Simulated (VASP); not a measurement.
A convergence study with VASP on As (a7): a few settings are varied, all else stays as given below, so the limit is that of these other settings. The cell's lengths are 1 % over those of the tabulated start and one atom is moved, so it is off equilibrium.

```xyz
2
Lattice="3.7172 -1.8988 0.0000 3.7172 1.8988 0.0000 2.7472 0.0000 3.1425" Properties=species:S:1:pos:R:3 pbc="T T T"
As     2.3112     0.0000     0.7134
As     7.9309     0.0000     2.4292
```

These are PBE GGA, VASP's PBE PAW potentials (set 64) (plane waves; VASP) values and carry that method's errors. The last row used: ADDGRID = .TRUE., 500 eV cut-off, 13×13×13 Γ-centred mesh, first-order Methfessel-Paxton smearing of 0.10 eV, potentials As.

| setting | E (eV/atom) | pressure (GPa) | largest force (eV/Å) | plane waves |
|---|---|---|---|---|
| ADDGRID = unset, ENCUT = 200, PREC = Low | -4.6583 | 2.25 | 0.636 | 308 |
| ADDGRID = unset, ENCUT = 200, PREC = Normal | -4.6582 | 2.26 | 0.636 | 308 |
| ADDGRID = .TRUE., ENCUT = 200, PREC = Normal | -4.6582 | 2.25 | 0.636 | 308 |
| ADDGRID = unset, ENCUT = 200, PREC = Accurate | -4.6574 | 2.24 | 0.636 | 308 |
| ADDGRID = .TRUE., ENCUT = 200, PREC = Accurate | -4.6574 | 2.24 | 0.636 | 308 |
| ADDGRID = unset, ENCUT = 300, PREC = Low | -4.6595 | 2.65 | 0.621 | 544 |
| ADDGRID = unset, ENCUT = 300, PREC = Normal | -4.6595 | 2.65 | 0.620 | 544 |
| ADDGRID = .TRUE., ENCUT = 300, PREC = Normal | -4.6595 | 2.65 | 0.620 | 544 |
| ADDGRID = unset, ENCUT = 300, PREC = Accurate | -4.6595 | 2.65 | 0.620 | 544 |
| ADDGRID = .TRUE., ENCUT = 300, PREC = Accurate | -4.6595 | 2.65 | 0.620 | 544 |
| ADDGRID = unset, ENCUT = 400, PREC = Low | -4.6596 | 2.63 | 0.619 | 823 |
| ADDGRID = unset, ENCUT = 400, PREC = Normal | -4.6596 | 2.63 | 0.619 | 823 |
| ADDGRID = .TRUE., ENCUT = 400, PREC = Normal | -4.6596 | 2.63 | 0.619 | 823 |
| ADDGRID = unset, ENCUT = 400, PREC = Accurate | -4.6596 | 2.63 | 0.619 | 823 |
| ADDGRID = .TRUE., ENCUT = 400, PREC = Accurate | -4.6596 | 2.63 | 0.619 | 823 |
| ADDGRID = unset, ENCUT = 500, PREC = Low | -4.6597 | 2.65 | 0.619 | 1137 |
| ADDGRID = unset, ENCUT = 500, PREC = Normal | -4.6597 | 2.65 | 0.619 | 1137 |
| ADDGRID = .TRUE., ENCUT = 500, PREC = Normal | -4.6597 | 2.65 | 0.619 | 1137 |
| ADDGRID = unset, ENCUT = 500, PREC = Accurate | -4.6597 | 2.65 | 0.619 | 1137 |
| ADDGRID = .TRUE., ENCUT = 500, PREC = Accurate | -4.6597 | 2.65 | 0.619 | 1137 |

Left out are rungs that failed or repeat a setting and relaxations that didn't move; long series are thinned to 24 rows.

The compound is As in the a7 structure. The cell was not relaxed at this level, forces remain on its atoms.
